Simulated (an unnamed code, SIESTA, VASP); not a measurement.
**One structure in several programs: CaNi5 (P1, 6 atoms in the cell)**

Self-consistent single point, at a second geometry (atoms moved at random). First geometry:

```yaml
crystal:
  lattice:
    - [4.87494, 0.00000, 0.00000]
    - [-2.43747, 4.22182, 0.00000]
    - [0.00000, 0.00000, 3.89507]
  atoms:
    - { symbol: Ca, position: [0.00000, 0.00000, 0.00000] }
    - { symbol: Ni, position: [0.50000, 0.00000, 0.50000] }
    - { symbol: Ni, position: [0.50000, 0.50000, 0.50000] }
    - { symbol: Ni, position: [0.00000, 0.50000, 0.50000] }
    - { symbol: Ni, position: [0.33333, 0.66667, 0.00000] }
    - { symbol: Ni, position: [0.66667, 0.33333, 0.00000] }
```

Second geometry:
```
CELL_PARAMETERS angstrom
      4.87494     0.00000     0.00000
     -2.43747     4.22182     0.00000
      0.00000     0.00000     3.89507
ATOMIC_POSITIONS crystal
  Ca 0.01012 0.00179 0.01196
  Ni 0.49902 0.99698 0.49152
  Ni 0.49495 0.49794 0.49651
  Ni 0.99277 0.49627 0.51367
  Ni 0.34980 0.67595 0.99084
  Ni 0.65334 0.33109 0.99549
```
All runs started spin-polarised (each program seeds the moments in its own way).

Shared settings, as the unnamed code writes them: kpoints.mp_grid.grid = 5 5 6; scf.occupations.method = fermi_dirac; scf.occupations.width = 0.1 eV. Potentials and cutoffs stand in the table.

```tsv
code	model	ΔF from the first geometry (meV/atom)	pressure (GPa)	largest force (eV/Å)	size of the net moment (μB/atom)	cutoff
VASP	PBEsol, VASP's PBE PAW potentials (set 64)	9.5	-2.01	0.556	0.28	300 eV
unnamed code	PBEsol, default PAW files made with PBE	9.5	-1.82	0.562	0.30	420 eV
SIESTA	GGA PBEsol, numerical atomic orbitals TZP, PseudoDojo PBEsol standard norm-conserving potentials (rewritten from UPF to PSML)	12.8	-1.15	0.681	0.36	grid 400 Ry
```

Size of the force on each atom (eV/Å): Sizes of forces hide their directions.

```csv
code,Ca1,Ni2,Ni3,Ni4,Ni5,Ni6
VASP,0.352,0.167,0.078,0.556,0.411,0.345
unnamed code,0.350,0.169,0.079,0.562,0.415,0.344
SIESTA,0.681,0.263,0.146,0.486,0.415,0.595
```

The unnamed code's run ended ferromagnetic, with about 0.4 μB on a Ni atom; the other two programs end with similar net moments.

The spread over the programs that give each value: ΔF from the first geometry within 3.3 meV/atom; pressure within 0.86 GPa; largest force within 0.125 eV/Å; size of the net moment within 0.08 μB/atom.

SIESTA uses small atom-centred bases, whose incompleteness enters pressures, forces and empty levels differently from a plane-wave cutoff. The unnamed code's pressure is given at a fixed set of plane waves, as the other plane-wave codes print theirs; with its correction for the finite basis it is -1.79 GPa. In the force vectors, SIESTA (by 0.330) lies more than 0.08 eV/Å from the median of the plane-wave programs.

VASP's run is marked for a possible Pulay error in its stress at this cutoff; no cutoff test was made.

The starting cell comes from a database of computed structures (which also holds hypothetical and non-ambient phases and stackings), without a prior relaxation at this level. For this run, on top of that: atoms moved at random.

Keys are those of the unnamed code.
